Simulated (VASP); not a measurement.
A convergence study with VASP on SiC (wurtzite): a few settings are varied, all else stays as given below, so the limit is that of these other settings.

```xyz
4
Lattice="1.5400 -2.6674 0.0000 1.5400 2.6674 0.0000 0.0000 0.0000 5.0500" Properties=species:S:1:pos:R:3 pbc="T T T"
Si     1.5400    -0.8891     2.5250
Si     1.5400     0.8891     0.0000
C      1.5400    -0.8891     4.4188
C      1.5400     0.8891     1.8937
```

The numbers are results of LDA (Ceperley-Alder, Perdew-Zunger), VASP's LDA PAW potentials (set 64) (plane waves; VASP), not measurements. The last row used: 700 eV cut-off, 15×15×8 Γ-centred mesh, second-order Methfessel-Paxton smearing of 0.40 eV, potentials Si C.

```json
[
 {"setting": "ISMEAR = -1, SIGMA = 0.01, 4×4×2 mesh", "E (eV/atom)": "-8.2869", "pressure (GPa)": "-4.44", "irreducible k-points": "8"},
 {"setting": "ISMEAR = -1, SIGMA = 0.1, 4×4×2 mesh", "E (eV/atom)": "-8.2869", "pressure (GPa)": "-4.44", "irreducible k-points": "8"},
 {"setting": "ISMEAR = 0, SIGMA = 0.01, 4×4×2 mesh", "E (eV/atom)": "-8.2869", "pressure (GPa)": "-4.44", "irreducible k-points": "8"},
 {"setting": "ISMEAR = 0, SIGMA = 0.2, 4×4×2 mesh", "E (eV/atom)": "-8.2869", "pressure (GPa)": "-4.44", "irreducible k-points": "8"},
 {"setting": "ISMEAR = 1, SIGMA = 0.05, 4×4×2 mesh", "E (eV/atom)": "-8.2868", "pressure (GPa)": "-4.44", "irreducible k-points": "8"},
 {"setting": "ISMEAR = 1, SIGMA = 0.2, 4×4×2 mesh", "E (eV/atom)": "-8.2867", "pressure (GPa)": "-4.44", "irreducible k-points": "8"},
 {"setting": "ISMEAR = 2, SIGMA = 0.05, 4×4×2 mesh", "E (eV/atom)": "-8.2868", "pressure (GPa)": "-4.44", "irreducible k-points": "8"},
 {"setting": "ISMEAR = 2, SIGMA = 0.2, 4×4×2 mesh", "E (eV/atom)": "-8.2867", "pressure (GPa)": "-4.44", "irreducible k-points": "8"},
 {"setting": "ISMEAR = -1, SIGMA = 0.01, 9×9×5 mesh", "E (eV/atom)": "-8.3187", "pressure (GPa)": "-4.70", "irreducible k-points": "36"},
 {"setting": "ISMEAR = -1, SIGMA = 0.2, 9×9×5 mesh", "E (eV/atom)": "-8.3187", "pressure (GPa)": "-4.70", "irreducible k-points": "36"},
 {"setting": "ISMEAR = 0, SIGMA = 0.01, 9×9×5 mesh", "E (eV/atom)": "-8.3187", "pressure (GPa)": "-4.70", "irreducible k-points": "36"},
 {"setting": "ISMEAR = 0, SIGMA = 0.4, 9×9×5 mesh", "E (eV/atom)": "-8.3187", "pressure (GPa)": "-4.70", "irreducible k-points": "36"},
 {"setting": "ISMEAR = 1, SIGMA = 0.05, 9×9×5 mesh", "E (eV/atom)": "-8.3187", "pressure (GPa)": "-4.70", "irreducible k-points": "36"},
 {"setting": "ISMEAR = 1, SIGMA = 0.4, 9×9×5 mesh", "E (eV/atom)": "-8.3187", "pressure (GPa)": "-4.70", "irreducible k-points": "36"},
 {"setting": "ISMEAR = 2, SIGMA = 0.05, 9×9×5 mesh", "E (eV/atom)": "-8.3187", "pressure (GPa)": "-4.70", "irreducible k-points": "36"},
 {"setting": "ISMEAR = 2, SIGMA = 0.4, 9×9×5 mesh", "E (eV/atom)": "-8.3186", "pressure (GPa)": "-4.70", "irreducible k-points": "36"},
 {"setting": "ISMEAR = -1, SIGMA = 0.05, 15×15×8 mesh", "E (eV/atom)": "-8.3189", "pressure (GPa)": "-4.70", "irreducible k-points": "135"},
 {"setting": "ISMEAR = -1, SIGMA = 0.2, 15×15×8 mesh", "E (eV/atom)": "-8.3188", "pressure (GPa)": "-4.70", "irreducible k-points": "135"},
 {"setting": "ISMEAR = 0, SIGMA = 0.1, 15×15×8 mesh", "E (eV/atom)": "-8.3189", "pressure (GPa)": "-4.70", "irreducible k-points": "135"},
 {"setting": "ISMEAR = 0, SIGMA = 0.4, 15×15×8 mesh", "E (eV/atom)": "-8.3189", "pressure (GPa)": "-4.70", "irreducible k-points": "135"},
 {"setting": "ISMEAR = 1, SIGMA = 0.1, 15×15×8 mesh", "E (eV/atom)": "-8.3189", "pressure (GPa)": "-4.70", "irreducible k-points": "135"},
 {"setting": "ISMEAR = 1, SIGMA = 0.4, 15×15×8 mesh", "E (eV/atom)": "-8.3188", "pressure (GPa)": "-4.70", "irreducible k-points": "135"},
 {"setting": "ISMEAR = 2, SIGMA = 0.1, 15×15×8 mesh", "E (eV/atom)": "-8.3189", "pressure (GPa)": "-4.70", "irreducible k-points": "135"},
 {"setting": "ISMEAR = 2, SIGMA = 0.4, 15×15×8 mesh", "E (eV/atom)": "-8.3188", "pressure (GPa)": "-4.70", "irreducible k-points": "135"}
]
```

Left out are rungs that failed or repeat a setting and relaxations that didn't move; long series are thinned to 24 rows.

The compound is SiC in the wurtzite structure, the rare 2H polytype. The cell was not relaxed at this level.
